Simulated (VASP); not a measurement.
All values below come from G0W0 on PBE orbitals, VASP's PBE PAW potentials (set 64) (plane waves; VASP 6.6.1).

The input files of a VASP run:

KPOINTS:
```
K-points
0
gamma
 3 3 3
0 0 0
```

POSCAR:
```
Se
1
    5.6553250000     3.2651030000     1.6131730000
   -5.6553250000     3.2651030000     1.6131730000
    0.0000000000    -6.5302070000     1.6131730000
Se
6
Direct
  0.8491400000   0.7259100000   0.0927300000
  0.1508600000   0.2740900000   0.9072700000
  0.0927300000   0.8491400000   0.7259100000
  0.9072700000   0.1508600000   0.2740900000
  0.7259100000   0.0927300000   0.8491400000
  0.2740900000   0.9072700000   0.1508600000
```

INCAR:
```
ALGO = EVGW0
ENCUT = 350
ENCUTGW = 170
GGA = PE
ISMEAR = 0
LASPH = .True.
LCHARG = .False.
LREAL = .False.
LSPECTRALGW = .True.
LWAVE = .False.
NBANDS = 264
NBANDSGW = 26
NELMGW = 1
NOMEGA = 64
PREC = Normal
SIGMA = 0.01
SYSTEM = Se
```

POTCAR, in this order: Se_GW (PBE.64 set). Program: vasp_std. Read from the step before: WAVECAR, WAVEDER.

The run wrote:

**OUTCAR**
```
 ion  position               nearest neighbor table
   1  0.849  0.726  0.093-   6 2.37   4 2.37
   2  0.151  0.274  0.907-   5 2.37   3 2.37
   3  0.093  0.849  0.726-   2 2.37   6 2.37
   4  0.907  0.151  0.274-   1 2.37   5 2.37
   5  0.726  0.093  0.849-   2 2.37   4 2.37
   6  0.274  0.907  0.151-   1 2.37   3 2.37
  LATTYP: Found a trigonal (rhomboedric) cell.
 ALAT       =     6.7265095399
 COS(alpha) =    -0.4137272044
 Subroutine PRICEL returns:
 Original cell was already a primitive cell.
 Subroutine GETGRP returns: Found  6 space group operations
The static configuration has the point symmetry S_6 .
The dynamic configuration has the point symmetry S_6 .
 Subroutine INISYM returns: Found  6 space group operations
 Subroutine IBZKPT returns following result:
 Found      6 irreducible k-points:

 Following reciprocal coordinates:
            Coordinates               Weight
  0.000000  0.000000  0.000000      1.000000
  0.333333 -0.000000 -0.000000      6.000000
  0.333333  0.333333 -0.000000      6.000000
 -0.333333  0.333333  0.000000      6.000000
  0.333333  0.333333  0.333333      2.000000
 -0.333333  0.333333  0.333333      6.000000
 Subroutine IBZKPT_HF returns following result:
   k-points           NKPTS =      6   k-points in BZ     NKDIM =     27   number of bands    NBANDS=    264
   number of dos      NEDOS =    301   number of ions     NIONS =      6
   total plane-waves  NPLWV =  32768
   dimension x,y,z NGX =    32 NGY =   32 NGZ =   32
   dimension x,y,z NGXF=    64 NGYF=   64 NGZF=   64
   ions per type =               6
   PREC   = normal    normal or accurate (medium, high low for compatibility)
   ISTART =      1    job   : 0-new  1-cont  2-samecut
   ICHARG =      0    charge: 1-file 2-atom 10-const
   ISPIN  =      1    spin polarized calculation?
   LNONCOLLINEAR =      F non collinear calculations
   LSORBIT =      F    spin-orbit coupling
...
```

OSZICAR:
```
energies w=
    0.000    0.000    0.503    0.000    1.005    0.000    1.504    0.000
    2.000    0.000    2.492    0.000    2.979    0.000    3.461    0.000
    3.936    0.000    4.405    0.000    4.867    0.000    5.323    0.000
    5.773    0.000    6.217    0.000    6.655    0.000    7.088    0.000
    7.517    0.000    7.941    0.000    8.363    0.000    8.782    0.000
    9.199    0.000    9.616    0.000   10.033    0.000   10.452    0.000
   10.872    0.000   11.296    0.000   11.725    0.000   12.159    0.000
   12.600    0.000   13.050    0.000   13.510    0.000   13.981    0.000
   14.467    0.000   14.968    0.000   15.487    0.000   16.026    0.000
   16.589    0.000   17.179    0.000   17.800    0.000   18.455    0.000
   19.151    0.000   19.891    0.000   20.685    0.000   21.538    0.000
   22.463    0.000   23.468    0.000   24.570    0.000   25.783    0.000
   27.130    0.000   28.637    0.000   30.337    0.000   32.272    0.000
   34.497    0.000   37.087    0.000   40.140    0.000   43.796    0.000
   48.252    0.000   53.805    0.000   60.909    0.000   70.315    0.000
   83.338    0.000  102.530    0.000  133.567    0.000  192.153    0.000
NQ=   1    0.0000    0.0000    0.0000,
 performed        321000 updates of chi_q(r,r)
NQ=   2    0.3333   -0.0000   -0.0000,
 performed        930000 updates of chi_q(r,r)
NQ=   3    0.3333    0.3333   -0.0000,
 performed       1539000 updates of chi_q(r,r)
NQ=   4   -0.3333    0.3333    0.0000,
 performed       2148000 updates of chi_q(r,r)
NQ=   5    0.3333    0.3333    0.3333,
 performed       2538000 updates of chi_q(r,r)
NQ=   6   -0.3333    0.3333    0.3333,
 performed       3147000 updates of chi_q(r,r)
 resolving degeneracies of screened two electron integrals
```

OUTCAR:
```


 k-point   1 :       0.0000    0.0000    0.0000
  band No.  KS-energies  QP-energies   sigma(KS)   V_xc(KS)     V^pw_x(r,r')   Z            occupation Imag(sigma)

      1     -13.8614     -13.9137     -12.6806     -12.5907     -20.5856       0.5816       2.0000       1.2860
      2     -12.2205     -12.3206     -13.1650     -13.0074     -20.2524       0.6355       2.0000       1.1131
      3     -12.2205     -12.3206     -13.1650     -13.0074     -20.2524       0.6355       2.0000       1.1131
      4      -9.9644     -10.1087     -13.1565     -12.9265     -19.2764       0.6274       2.0000       0.9314
      5      -9.9644     -10.1087     -13.1565     -12.9265     -19.2764       0.6274       2.0000       0.9314
      6      -8.4554      -8.6607     -13.2184     -12.9092     -18.6881       0.6639       2.0000       0.8609
      7      -3.6200      -4.1393     -11.4625     -10.7061     -14.9269       0.6867       2.0000       0.4641
      8      -3.0845      -3.5497     -12.7027     -12.0488     -15.4059       0.7114       2.0000       0.2872
      9      -2.7208      -3.1824     -12.3296     -11.6626     -15.2502       0.6922       2.0000       0.2942
     10      -2.7208      -3.1824     -12.3296     -11.6626     -15.2502       0.6922       2.0000       0.2942
     11      -1.0808      -1.5316     -12.5746     -11.9356     -14.6973       0.7056       2.0000       0.1390
     12      -1.0808      -1.5316     -12.5746     -11.9356     -14.6973       0.7056       2.0000       0.1390
     13      -0.5421      -1.0678     -12.0883     -11.3194     -14.7972       0.6836       2.0000       0.1763
     14       0.6602       0.0855     -11.6235     -10.8050     -13.5890       0.7021       2.0000       0.1074
     15       0.9640       0.5197     -12.2784     -11.6585     -13.9262       0.7168       2.0000       0.0811
     16       0.9640       0.5197     -12.2784     -11.6585     -13.9262       0.7168       2.0000       0.0811
     17       1.0853       0.5507     -12.4253     -11.6719     -14.4765       0.7095       2.0000       0.0900
     18       1.0853       0.5507     -12.4253     -11.6719     -14.4765       0.7095       2.0000       0.0900
     19       3.5326       3.9766     -11.0583     -11.6741      -7.8611       0.7211       0.0000      -0.0760
     20       3.5326       3.9766     -11.0583     -11.6741      -7.8611       0.7211       0.0000      -0.0760
     21       4.2114       4.7472     -10.9546     -11.7101      -7.2025       0.7093       0.0000      -0.1059
     22       4.5565       5.0313     -10.7172     -11.3864      -6.9979       0.7095       0.0000      -0.1063
     23       4.5565       5.0313     -10.7172     -11.3864      -6.9979       0.7095       0.0000      -0.1063
     24       4.7019       5.1899     -10.7218     -11.4109      -6.9419       0.7082       0.0000      -0.1106
     25       7.6744       7.8308      -7.7069      -7.9087      -3.7989       0.7756       0.0000      -0.1346
     26       8.0796       8.1633      -7.7549      -7.8647      -3.6580       0.7624       0.0000      -0.1571

 k-point   2 :       0.3333   -0.0000   -0.0000
  band No.  KS-energies  QP-energies   sigma(KS)   V_xc(KS)     V^pw_x(r,r')   Z            occupation Imag(sigma)

      1     -13.6907     -13.7536     -12.8116     -12.7039     -20.5984       0.5837       2.0000       1.2210
      2     -12.4124     -12.5086     -13.0544     -12.9030     -20.2574       0.6354       2.0000       1.1763
      3     -12.2512     -12.3493     -13.1397     -12.9858     -20.2486       0.6368       2.0000       1.1284
      4     -10.0370     -10.1757     -13.1303     -12.9092     -19.3031       0.6275       2.0000       0.9460
      5      -9.7428      -9.8983     -13.3234     -13.0766     -19.2884       0.6297       2.0000       0.8683
      6      -8.4727      -8.6814     -13.1560     -12.8419     -18.6412       0.6646       2.0000       0.8766
      7      -3.4882      -4.0036     -11.6168     -10.8708     -14.9934       0.6908       2.0000       0.4454
      8      -3.2780      -3.7628     -12.4976     -11.8180     -15.3136       0.7135       2.0000       0.3163
      9      -2.7883      -3.2718     -12.0771     -11.3807     -15.0860       0.6941       2.0000       0.3317
     10      -2.6228      -3.1084     -12.1507     -11.4528     -15.0482       0.6958       2.0000       0.3075
     11      -1.9112      -2.3949     -12.0732     -11.3797     -14.6460       0.6976       2.0000       0.2309
     12      -1.1006      -1.5528     -12.5606     -11.9199     -14.6610       0.7058       2.0000       0.1393
     13      -0.9886      -1.5117     -11.7919     -11.0297     -14.5219       0.6863       2.0000       0.2157
     14       0.4165      -0.0897     -12.1090     -11.3871     -14.1764       0.7012       2.0000       0.1111
     15       0.8548       0.3957     -12.3044     -11.6634     -13.9602       0.7163       2.0000       0.0831
     16       0.9386       0.4218     -12.4075     -11.6787     -14.4488       0.7091       2.0000       0.0928
     17       1.3197       0.8125     -12.4060     -11.6982     -14.1200       0.7166       2.0000       0.0788
     18       1.3519       0.8545     -12.6283     -11.9329     -14.4985       0.7154       2.0000       0.0805
     19       3.5055       3.9607     -10.8263     -11.4542      -7.5716       0.7249       0.0000      -0.0758
     20       3.6213       4.0654     -10.6360     -11.2497      -7.2872       0.7235       0.0000      -0.0803
     21       3.8825       4.3577     -10.7743     -11.4367      -7.3175       0.7174       0.0000      -0.0887
     22       4.6290       5.1331     -10.9740     -11.6880      -7.2707       0.7061       0.0000      -0.1106
     23       4.7365       5.2191     -10.9687     -11.6552      -7.2198       0.7031       0.0000      -0.1191
     24       5.2560       5.7372     -11.1497     -11.8432      -7.1837       0.6939       0.0000      -0.1531
     25       8.1815       8.2804      -7.7903      -7.9195      -3.6337       0.7651       0.0000      -0.1652
     26       8.2752       8.3915      -7.6176      -7.7678      -3.5253       0.7741       0.0000      -0.1568

 k-point   3 :       0.3333    0.3333   -0.0000
  band No.  KS-energies  QP-energies   sigma(KS)   V_xc(KS)     V^pw_x(r,r')   Z            occupation Imag(sigma)

      1     -13.5654     -13.6377     -12.9054     -12.7824     -20.6024       0.5878       2.0000       1.1745
      2     -12.5658     -12.6638     -12.9462     -12.7921     -20.2405       0.6360       2.0000       1.2392
      3     -12.3390     -12.4365     -13.0823     -12.9292     -20.2441       0.6371       2.0000       1.1613
      4     -10.0191     -10.1625     -13.1485     -12.9208     -19.3040       0.6298       2.0000       0.9411
      5      -9.7156      -9.8679     -13.3455     -13.1046     -19.3035       0.6322       2.0000       0.8586
      6      -8.3481      -8.5556     -13.2151     -12.9046     -18.6272       0.6684       2.0000       0.8563
      7      -3.4231      -3.9058     -12.4428     -11.7607     -15.3204       0.7078       2.0000       0.3283
      8      -3.0767      -3.5711     -11.9285     -11.2149     -15.0394       0.6928       2.0000       0.3689
      9      -2.8237      -3.3161     -12.0160     -11.3077     -14.9924       0.6952       2.0000       0.3308
     10      -2.2607      -2.7372     -12.2767     -11.5921     -15.0660       0.6962       2.0000       0.2670
     11      -1.9099      -2.3940     -12.1698     -11.4792     -14.6303       0.7011       2.0000       0.2120
     12      -1.6000      -2.0823     -12.0906     -11.4002     -14.6209       0.6987       2.0000       0.2152
     13      -0.9096      -1.4024     -12.0729     -11.3630     -14.5122       0.6942       2.0000       0.1804
     14       0.1157      -0.3693     -11.8933     -11.1956     -14.0520       0.6950       2.0000       0.1303
     15       0.6032       0.0809     -12.1089     -11.3655     -14.2223       0.7025       2.0000       0.1050
     16       0.7887       0.2790     -12.2419     -11.5183     -14.2386       0.7044       2.0000       0.0968
     17       1.0123       0.5005     -12.4457     -11.7255     -14.4459       0.7107       2.0000       0.0904
     18       1.3868       0.8870     -12.4853     -11.7922     -14.1234       0.7211       2.0000       0.0755
     19       3.3290       3.7633     -10.4245     -11.0200      -7.1365       0.7291       0.0000      -0.0738
     20       3.9266       4.3837     -10.8977     -11.5361      -7.4734       0.7159       0.0000      -0.0904
     21       4.2114       4.7118     -10.9283     -11.6319      -7.3311       0.7113       0.0000      -0.1008
     22       4.6787       5.1384     -11.0120     -11.6631      -7.3792       0.7062       0.0000      -0.1118
     23       4.8334       5.2897     -10.9907     -11.6427      -7.2014       0.6999       0.0000      -0.1328
     24       5.2818       5.7754     -11.2664     -11.9796      -7.3351       0.6921       0.0000      -0.1500
     25       7.9182       8.0026      -7.7134      -7.8239      -3.6035       0.7641       0.0000      -0.1469
     26       8.4660       8.5909      -7.9338      -8.0971      -3.7418       0.7650       0.0000      -0.1657

 k-point   4 :      -0.3333    0.3333    0.0000
  band No.  KS-energies  QP-energies   sigma(KS)   V_xc(KS)     V^pw_x(r,r')   Z            occupation Imag(sigma)

      1     -13.6570     -13.7267     -12.8117     -12.6927     -20.5751       0.5864       2.0000       1.2246
      2     -12.5679     -12.6708     -12.9527     -12.7907     -20.2381       0.6354       2.0000       1.2369
      3     -12.3047     -12.4055     -13.1065     -12.9482     -20.2428       0.6372       2.0000       1.1475
      4     -10.1054     -10.2463     -13.0668     -12.8415     -19.2830       0.6255       2.0000       0.9759
      5      -9.7251      -9.8757     -13.3484     -13.1096     -19.3088       0.6308       2.0000       0.8579
      6      -8.1890      -8.3832     -13.3634     -13.0717     -18.6823       0.6656       2.0000       0.8099
      7      -3.3951      -3.8745     -12.5438     -11.8710     -15.3513       0.7124       2.0000       0.3141
      8      -2.9533      -3.4529     -11.7456     -11.0209     -14.8579       0.6894       2.0000       0.3630
      9      -2.5619      -3.0274     -12.4130     -11.7435     -15.1883       0.6953       2.0000       0.2686
     10      -2.4726      -2.9296     -12.4722     -11.8143     -15.2242       0.6947       2.0000       0.2584
     11      -1.6539      -2.1299     -12.2384     -11.5580     -14.7143       0.6996       2.0000       0.2015
     12      -1.1971      -1.6574     -12.5531     -11.9003     -14.7186       0.7052       2.0000       0.1513
     13      -0.6538      -1.1606     -12.0552     -11.3162     -14.7289       0.6857       2.0000       0.1831
     14       0.3978      -0.1123     -12.1090     -11.3750     -14.3336       0.6949       2.0000       0.1177
     15       0.5984       0.0450     -11.8428     -11.0545     -13.8867       0.7019       2.0000       0.1088
...
```
(Selected blocks of OUTCAR.)

The mesh is coarse and the basis finite, so the quasiparticle values are not converged.

The structure comes from a computed database's Se entry (R-3); how it stands against other phases isn't given here. The cell was not relaxed at this level. The k-mesh is coarse (spacing up to 0.48 per Å, 2π included), so the numbers may not be converged in it.
